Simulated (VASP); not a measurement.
OSZICAR of a VASP run on AsSi62:

File OSZICAR:
```
...
RMM:   8    -0.325880540952E+03   -0.10844E+00   -0.67371E-01   642   0.163E+00    0.875E-01
RMM:   9    -0.325900945403E+03   -0.20404E-01   -0.14420E-01   646   0.746E-01    0.672E-01
RMM:  10    -0.325906029327E+03   -0.50839E-02   -0.32257E-02   640   0.377E-01    0.364E-01
RMM:  11    -0.325909882760E+03   -0.38534E-02   -0.12838E-02   642   0.231E-01    0.194E-01
RMM:  12    -0.325910889878E+03   -0.10071E-02   -0.30940E-03   658   0.125E-01    0.144E-01
RMM:  13    -0.325911429938E+03   -0.54006E-03   -0.12172E-03   659   0.732E-02    0.416E-02
RMM:  14    -0.325911441460E+03   -0.11522E-04   -0.44664E-04   642   0.427E-02    0.341E-02
RMM:  15    -0.325911457231E+03   -0.15771E-04   -0.13968E-04   662   0.237E-02    0.263E-02
RMM:  16    -0.325911461991E+03   -0.47601E-05   -0.34085E-05   443   0.124E-02
   1 F= -.32591146E+03 E0= -.32590927E+03  d E =-.325911E+03  mag=     2.0000
       N       E                     dE             d eps       ncg     rms          rms(c)
DAV:   1    -0.326022937073E+03   -0.11148E+00   -0.35756E+00   720   0.325E+00    0.746E-01
RMM:   2    -0.326043978868E+03   -0.21042E-01   -0.25083E-01   640   0.892E-01    0.281E-01
RMM:   3    -0.326049098215E+03   -0.51193E-02   -0.54520E-02   654   0.419E-01    0.188E-01
RMM:   4    -0.326049563821E+03   -0.46561E-03   -0.70452E-03   706   0.178E-01    0.147E-01
RMM:   5    -0.326049446282E+03    0.11754E-03   -0.13276E-03   642   0.788E-02    0.530E-02
RMM:   6    -0.326049509677E+03   -0.63395E-04   -0.50802E-04   645   0.448E-02    0.271E-02
RMM:   7    -0.326049502979E+03    0.66975E-05   -0.10404E-04   586   0.200E-02    0.130E-02
RMM:   8    -0.326049500588E+03    0.23914E-05   -0.59419E-05   522   0.121E-02
   2 F= -.32604950E+03 E0= -.32604779E+03  d E =-.138039E+00  mag=     2.0000
       N       E                     dE             d eps       ncg     rms          rms(c)
DAV:   1    -0.326056778775E+03   -0.72758E-02   -0.40326E-01   704   0.109E+00    0.251E-01
RMM:   2    -0.326059128415E+03   -0.23496E-02   -0.28239E-02   640   0.301E-01    0.944E-02
RMM:   3    -0.326059697998E+03   -0.56958E-03   -0.60753E-03   655   0.141E-01    0.572E-02
RMM:   4    -0.326059743071E+03   -0.45072E-04   -0.77906E-04   695   0.605E-02    0.409E-02
RMM:   5    -0.326059735856E+03    0.72152E-05   -0.15291E-04   611   0.268E-02    0.160E-02
RMM:   6    -0.326059741499E+03   -0.56438E-05   -0.49012E-05   499   0.143E-02
   3 F= -.32605974E+03 E0= -.32605805E+03  d E =-.148280E+00  mag=     2.0000
       N       E                     dE             d eps       ncg     rms          rms(c)
DAV:   1    -0.326090134226E+03   -0.30398E-01   -0.10793E+00   672   0.170E+00    0.382E-01
RMM:   2    -0.326095507276E+03   -0.53730E-02   -0.68502E-02   640   0.430E-01    0.142E-01
RMM:   3    -0.326097194319E+03   -0.16870E-02   -0.16730E-02   662   0.202E-01    0.101E-01
RMM:   4    -0.326097296721E+03   -0.10240E-03   -0.16524E-03   703   0.829E-02    0.774E-02
RMM:   5    -0.326097248566E+03    0.48154E-04   -0.47602E-04   644   0.403E-02    0.280E-02
RMM:   6    -0.326097267818E+03   -0.19252E-04   -0.13900E-04   618   0.219E-02    0.186E-02
RMM:   7    -0.326097260459E+03    0.73593E-05   -0.25242E-05   414   0.981E-03
   4 F= -.32609726E+03 E0= -.32609603E+03  d E =-.375190E-01  mag=     2.0000
       N       E                     dE             d eps       ncg     rms          rms(c)
DAV:   1    -0.326102853347E+03   -0.55855E-02   -0.11376E+00   640   0.175E+00    0.393E-01
RMM:   2    -0.326108630034E+03   -0.57767E-02   -0.73637E-02   640   0.445E-01    0.144E-01
RMM:   3    -0.326110443588E+03   -0.18136E-02   -0.17844E-02   662   0.209E-01    0.107E-01
RMM:   4    -0.326110553348E+03   -0.10976E-03   -0.17875E-03   705   0.858E-02    0.826E-02
RMM:   5    -0.326110497132E+03    0.56216E-04   -0.55099E-04   644   0.422E-02    0.294E-02
RMM:   6    -0.326110517140E+03   -0.20008E-04   -0.14926E-04   622   0.227E-02    0.196E-02
RMM:   7    -0.326110507609E+03    0.95312E-05   -0.27361E-05   417   0.103E-02
   5 F= -.32611051E+03 E0= -.32610961E+03  d E =-.507661E-01  mag=     2.0000
       N       E                     dE             d eps       ncg     rms          rms(c)
DAV:   1    -0.326126133230E+03   -0.15616E-01   -0.10541E+00   640   0.172E+00    0.363E-01
RMM:   2    -0.326131154609E+03   -0.50214E-02   -0.63235E-02   640   0.431E-01    0.148E-01
RMM:   3    -0.326132791025E+03   -0.16364E-02   -0.15639E-02   671   0.204E-01    0.948E-02
RMM:   4    -0.326132837272E+03   -0.46246E-04   -0.14749E-03   665   0.832E-02    0.669E-02
RMM:   5    -0.326132830042E+03    0.72295E-05   -0.45094E-04   649   0.409E-02    0.262E-02
RMM:   6    -0.326132841521E+03   -0.11479E-04   -0.11947E-04   636   0.217E-02    0.123E-02
RMM:   7    -0.326132839842E+03    0.16796E-05   -0.27448E-05   411   0.989E-03
   6 F= -.32613284E+03 E0= -.32613217E+03  d E =-.223322E-01  mag=     2.0000
       N       E                     dE             d eps       ncg     rms          rms(c)
DAV:   1    -0.326134547538E+03   -0.17060E-02   -0.31188E-01   672   0.932E-01    0.198E-01
RMM:   2    -0.326136015437E+03   -0.14679E-02   -0.18644E-02   640   0.234E-01    0.813E-02
RMM:   3    -0.326136491203E+03   -0.47577E-03   -0.45816E-03   671   0.111E-01    0.505E-02
RMM:   4    -0.326136506865E+03   -0.15661E-04   -0.45814E-04   663   0.460E-02    0.346E-02
RMM:   5    -0.326136506234E+03    0.63031E-06   -0.12540E-04   618   0.222E-02    0.138E-02
RMM:   6    -0.326136508843E+03   -0.26088E-05   -0.32873E-05   426   0.118E-02
   7 F= -.32613651E+03 E0= -.32613592E+03  d E =-.260012E-01  mag=     2.0000
       N       E                     dE             d eps       ncg     rms          rms(c)
DAV:   1    -0.326144356167E+03   -0.78499E-02   -0.32175E-01   640   0.106E+00    0.251E-01
RMM:   2    -0.326145989337E+03   -0.16332E-02   -0.18650E-02   640   0.289E-01    0.108E-01
RMM:   3    -0.326146261769E+03   -0.27243E-03   -0.35722E-03   656   0.134E-01    0.570E-02
RMM:   4    -0.326146285241E+03   -0.23472E-04   -0.61163E-04   675   0.601E-02    0.399E-02
RMM:   5    -0.326146293833E+03   -0.85917E-05   -0.13969E-04   639   0.262E-02    0.180E-02
RMM:   6    -0.326146295685E+03   -0.18517E-05   -0.32268E-05   448   0.125E-02
   8 F= -.32614630E+03 E0= -.32614581E+03  d E =-.978684E-02  mag=     2.0000
       N       E                     dE             d eps       ncg     rms          rms(c)
DAV:   1    -0.326146877761E+03   -0.58393E-03   -0.55854E-02   712   0.439E-01    0.105E-01
RMM:   2    -0.326147163746E+03   -0.28598E-03   -0.32578E-03   640   0.121E-01    0.451E-02
RMM:   3    -0.326147211909E+03   -0.48164E-04   -0.62742E-04   655   0.562E-02    0.237E-02
RMM:   4    -0.326147216209E+03   -0.42994E-05   -0.10868E-04   652   0.253E-02    0.163E-02
RMM:   5    -0.326147217542E+03   -0.13336E-05   -0.23986E-05   410   0.110E-02
   9 F= -.32614722E+03 E0= -.32614676E+03  d E =-.107087E-01  mag=     2.0000
       N       E                     dE             d eps       ncg     rms          rms(c)
DAV:   1    -0.326150020571E+03   -0.28044E-02   -0.14129E-01   672   0.710E-01    0.162E-01
RMM:   2    -0.326150660464E+03   -0.63989E-03   -0.71523E-03   640   0.185E-01    0.710E-02
RMM:   3    -0.326150773035E+03   -0.11257E-03   -0.13855E-03   657   0.862E-02    0.393E-02
RMM:   4    -0.326150782818E+03   -0.97829E-05   -0.24064E-04   669   0.390E-02    0.270E-02
RMM:   5    -0.326150786014E+03   -0.31959E-05   -0.57205E-05   543   0.178E-02
  10 F= -.32615079E+03 E0= -.32615038E+03  d E =-.356847E-02  mag=     2.0000
       N       E                     dE             d eps       ncg     rms          rms(c)
DAV:   1    -0.326150988274E+03   -0.20546E-03   -0.22853E-02   720   0.286E-01    0.652E-02
RMM:   2    -0.326151093794E+03   -0.10552E-03   -0.11806E-03   640   0.753E-02    0.292E-02
RMM:   3    -0.326151113926E+03   -0.20132E-04   -0.23949E-04   657   0.356E-02    0.168E-02
RMM:   4    -0.326151115488E+03   -0.15619E-05   -0.40959E-05   487   0.162E-02
  11 F= -.32615112E+03 E0= -.32615072E+03  d E =-.389795E-02  mag=     2.0000
       N       E                     dE             d eps       ncg     rms          rms(c)
DAV:   1    -0.326152380906E+03   -0.12670E-02   -0.82556E-02   672   0.542E-01    0.125E-01
RMM:   2    -0.326152743885E+03   -0.36298E-03   -0.41570E-03   640   0.139E-01    0.524E-02
RMM:   3    -0.326152812992E+03   -0.69107E-04   -0.87508E-04   658   0.654E-02    0.296E-02
RMM:   4    -0.326152822208E+03   -0.92160E-05   -0.14699E-04   668   0.294E-02    0.216E-02
RMM:   5    -0.326152823296E+03   -0.10883E-05   -0.30521E-05   428   0.130E-02
  12 F= -.32615282E+03 E0= -.32615247E+03  d E =-.170781E-02  mag=     2.0000
       N       E                     dE             d eps       ncg     rms          rms(c)
DAV:   1    -0.326152878847E+03   -0.56639E-04   -0.72359E-03   744   0.160E-01    0.372E-02
RMM:   2    -0.326152911524E+03   -0.32677E-04   -0.37256E-04   640   0.418E-02    0.159E-02
RMM:   3    -0.326152917777E+03   -0.62522E-05   -0.79435E-05   588   0.200E-02    0.906E-03
RMM:   4    -0.326152918767E+03   -0.99035E-06   -0.14631E-05   389   0.920E-03
  13 F= -.32615292E+03 E0= -.32615258E+03  d E =-.180328E-02  mag=     2.0000
       N       E                     dE             d eps       ncg     rms          rms(c)
DAV:   1    -0.326153453507E+03   -0.53573E-03   -0.50335E-02   672   0.418E-01    0.983E-02
RMM:   2    -0.326153683330E+03   -0.22982E-03   -0.26594E-03   640   0.109E-01    0.407E-02
RMM:   3    -0.326153723909E+03   -0.40579E-04   -0.56599E-04   655   0.507E-02    0.228E-02
RMM:   4    -0.326153728561E+03   -0.46520E-05   -0.90907E-05   649   0.227E-02
  14 F= -.32615373E+03 E0= -.32615339E+03  d E =-.809794E-03  mag=     2.0000
```

Problem. Which electronic solver shows in the log?

Solution. Both blocked Davidson (DAV) and RMM-DIIS (RMM) show: each ionic step from the second on opens with one Davidson step and goes on with RMM-DIIS. This is the pattern of ALGO = Fast, which the INCAR had.

Problem. How was spin treated?

Solution. Collinear spin (ISPIN = 2): the summary line carries one mag value, 2.00 μB in the cell.

Problem. Can the final energy be trusted as converged?

Solution. The run converged. It stopped with EDIFF = 1E-5, NELM = 100, NSW = 70 and EDIFFG = -0.03 after 14 ionic steps (PBE GGA, plane waves, VASP's PBE PAW potentials (set 64)). The cell is charged, with a uniform compensating background. The supercell is sampled at Γ alone, which is coarse: total energies, pressure and levels can be off, energies of defects by several tenths of an eV.

The cell is a supercell with a defect, built from Si (diamond): As_Si-vac_Si, charge -1. The total moment is imposed (NUPDOWN), so this need not be the lowest spin state.
